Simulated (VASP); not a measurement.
Calculation: PW91 GGA, VASP's PBE PAW potentials (set 64) (plane waves; VASP).

A VASP calculation is set up with these files.

### INCAR
```
! general
SYSTEM  = Ba
PREC    = Accurate
ENCUT   = 520
LREAL   = .FALSE.
LASPH   = .TRUE.

! electronic loop
EDIFF   = 1E-7
NELM    = 100
ALGO    = Normal
LMAXMIX = 4

! smearing
ISMEAR  = 1
SIGMA   = 0.1

! functional
GGA     = 91

! ions
ISIF    = 2

! output
LWAVE   = .FALSE.
LCHARG  = .FALSE.
```

File KPOINTS:
```
Automatic mesh
0
Gamma
10 10 10
0 0 0
```

**POSCAR**
```
Ba
1
   -2.5278601239     2.5278601239     2.5278601239
    2.5278601239    -2.5278601239     2.5278601239
    2.5278601239     2.5278601239    -2.5278601239
Ba
1
Direct
  0.0000000000   0.0000000000   0.0000000000
```

POTCAR, in this order: Ba_sv (PBE.64 set). Program: vasp_std.

Unless said otherwise, spin-orbit coupling is left out, though it shifts the bands of the heavy elements here.

Question: Estimate the energy per atom (σ→0), band gap (on the k-mesh).

Answer: 
The energy per atom (σ→0) is -1.933 eV/atom and the band gap (on the k-mesh) comes out as none (metal, semimetal or under 0.01 eV).

OSZICAR:
```
...
DAV:   5    -0.193287157217E+01   -0.83580E-03   -0.83575E-03  1229   0.424E-01    0.168E+00
DAV:   6    -0.193194382270E+01    0.92775E-03   -0.38282E-03  1182   0.689E-01    0.997E-01
DAV:   7    -0.193241855658E+01   -0.47473E-03   -0.88296E-03   968   0.113E+00    0.495E-02
DAV:   8    -0.193268662248E+01   -0.26807E-03   -0.43179E-04  1348   0.156E-01    0.352E-02
DAV:   9    -0.193268873854E+01   -0.21161E-05   -0.15665E-05  1098   0.378E-02    0.587E-03
DAV:  10    -0.193269004976E+01   -0.13112E-05   -0.14835E-06  1396   0.923E-03    0.336E-03
DAV:  11    -0.193268998728E+01    0.62481E-07   -0.84269E-07   963   0.118E-02
   1 F= -.19326900E+01 E0= -.19325717E+01  d E =-.354856E-03
```

The compound is Ba in the bcc structure. This cell is one point of a volume scan, at 1.03 of the reference volume.
